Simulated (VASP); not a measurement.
F on the O site in a 80-atom supercell of Al2O3 (space group R-3c). Method: PBE GGA, VASP's PBE PAW potentials (set 64) (plane waves; VASP 6.6.1). Settings: PREC = Normal, LREAL = Auto, EDIFF = 1E-5, 400 eV cut-off, 1×1×1 Γ-centred mesh, Gaussian smearing of 0.050 eV, potentials Al O F.

The supercell is sampled at Γ alone, which is coarse: total energies, pressure and levels can be off, energies of defects by several tenths of an eV. Only the neutral defect ran with spin polarisation; the +1 state and the host ran without.

The cell is small, and no image-charge or alignment corrections are applied, so charged states are rough. Cells without a magnetic element ran without spin where the electron count is even or the host is a metal, so triplet states are missed.

| charge q | E(defect, q) − E(host) (eV) |
|---|---|
| +1 | -5.126 |
| 0 | 6.422 |

In the host supercell the valence-band maximum lies at 5.831 eV and the gap is 5.86 eV.

**Question.** With the elements' solids or diatomic molecules as reservoirs (μ(O) = -4.944 eV, μ(F) = -1.808 eV), what is the formation energy of the neutral defect?

**Answer.** E_f = 6.422 − (-1.808) + (-4.944) = 3.29 eV. (PBE overbinds O₂, which shifts this value.)

**Question.** Which of these charge states are stable as the Fermi level moves from the valence to the conduction band, and where are the transition levels above the valence-band maximum?

**Answer.** With E_f(q) = E(q) − E(host) + q(E_VBM + E_F) + const, the lowest state runs +1 → 0, with ε(+1/0) = 5.72 eV. Negative states are not part of this set.

Runs of the series that failed, ran out of time, didn't relax or are held back are left out.

The neutral defect's total moment is held at one unpaired electron (NUPDOWN = 1).
